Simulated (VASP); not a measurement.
Computed with PBE GGA, VASP's PBE PAW potentials (set 64) (plane waves; VASP).

VASP input:

File POSCAR:
```
NaBr(110) slab
1
    4.2628002322     0.0000000000     0.0000000000
    0.0000000000     6.0285105928     0.0000000000
    0.0000000000     0.0000000000    27.9354132461
Na Br
6 6
Direct
  0.0000000000   0.0000000000   0.3173491047
  0.5000000000   0.5000000000   0.3799547791
  0.0000000000   0.0000000000   0.4643253407
  0.5000000000   0.5000000000   0.5356746593
  0.0000000000   0.0000000000   0.6200452209
  0.5000000000   0.5000000000   0.6826508953
  0.5000000000   0.0000000000   0.3862077495
  0.0000000000   0.5000000000   0.3072826399
  0.5000000000   0.0000000000   0.5398813302
  0.0000000000   0.5000000000   0.4601186698
  0.5000000000   0.0000000000   0.6927173601
  0.0000000000   0.5000000000   0.6137922505
```

INCAR:
```
SYSTEM = NaBr(110) slab
PREC = Normal
ENCUT = 400
EDIFF = 1E-6
NELM = 100
ALGO = Normal
LREAL = .FALSE.
LASPH = .TRUE.
ISMEAR = 0
SIGMA = 0.05
GGA = PE
LMAXMIX = 4
LWAVE = .FALSE.
LCHARG = .FALSE.
NELMIN = 4
LDIPOL = .TRUE.
IDIPOL = 3
DIPOL = 0.5 0.5 0.5
LVHAR = .TRUE.
LORBIT = 11
```

KPOINTS:
```
K-points
0
gamma
 5 4 1
```

POTCAR, in this order: Na_pv Br (PBE.64 set). Program: vasp_std. Read from the step before: WAVECAR.

### Question
What will the output report for the number of irreducible k-points (NKPTS), largest plane-wave count, number of space-group operations, FFT grid (NGX, NGY, NGZ)?

### Answer

- number of irreducible k-points (NKPTS): 9
- largest plane-wave count: 13102
- number of space-group operations: 8
- FFT grid (NGX, NGY, NGZ): 24 × 30 × 140

The cell is a thin slab with vacuum, built from NaBr (rock salt): (110) face.
